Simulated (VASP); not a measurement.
Set up this calculation in VASP 6.6.1, as the native input.

```yaml
Task: single point
Functional: PBE
Potentials_or_basis: VASP PAW PBE potentials, release 64 (C, Mg, N, B)
Cutoff: 520 eV
k_mesh: 5 × 4 × 2
Occupations: gaussian, width 0.1 eV
Spin: no spin polarisation
Dipole_correction: no
Further_INCAR_settings: ALGO = Normal; EDIFF = 1e-07; NBANDS = 31
```

The structure of Mg3BC4N3 (an interface model) lies in POSCAR:

```
Mg3BC4N3
1.0
   -2.8136940000      0.0155930000     -0.0175230000
    0.6073100000      3.5974760000     -0.0072600000
   -0.0643360000      0.0318720000    -10.2793820000
C Mg N B
4 3 3 1
Direct
    0.3169043688      0.5849964889      0.9661044614
    0.8504962045      0.1381078996      0.8640611947
    0.3159062997      0.2374426928      0.9075892442
    0.6379049707      0.8034193837      0.8679780717
    0.8585634972      0.8709234127      0.1298112560
    0.3862193084      0.3825831125      0.6729140648
    0.4888177392      0.3132151590      0.3453767459
    0.4076113475      0.3316573862      0.1520026782
    0.9242741684      0.8171784462      0.6335637909
    0.8386132369      0.8576287605      0.3517702324
    0.8883218434      0.8332797396      0.4885332917
```

The cell was built by a generator and needn't be a form met in nature.

The input as run:

INCAR

```
SYSTEM = Mg3BC4N3
  PREC = Accurate
  ENCUT = 520
  EDIFF = 1E-7
  ISMEAR = 0
  SIGMA = 0.1
  LREAL = .False.
  LASPH = .True.
  NELM = 100
  ALGO = Normal
  ISIF = 2
  LWAVE = .False.
  LCHARG = .False.
  GGA = PE
  NBANDS = 31
```

KPOINTS

```
regular mesh
0
Gamma
  5 4 2
  0 0 0
```

Potentials or basis: VASP PAW PBE potentials, release 64 (C, Mg, N, B).

Launch:

```sh
$ cat potpaw_PBE.64/C/POTCAR potpaw_PBE.64/Mg/POTCAR potpaw_PBE.64/N/POTCAR potpaw_PBE.64/B/POTCAR > POTCAR
$ mpirun -np 1 vasp_std > vasp.out
```

Results of the run:

```
Pressure               : 10.7 GPa
Largest force          : 9.036 eV/Å
Band gap on the k mesh : none (metal or under the smearing width)
```

Caveat: the k mesh is coarse (spacing up to 0.45 Å⁻¹), so the values aren't converged.

It took 46 s on 1 thread of AMD EPYC 9R45 96-Core Processor (Zen 5) (shared host), peak memory 0.22 GiB.
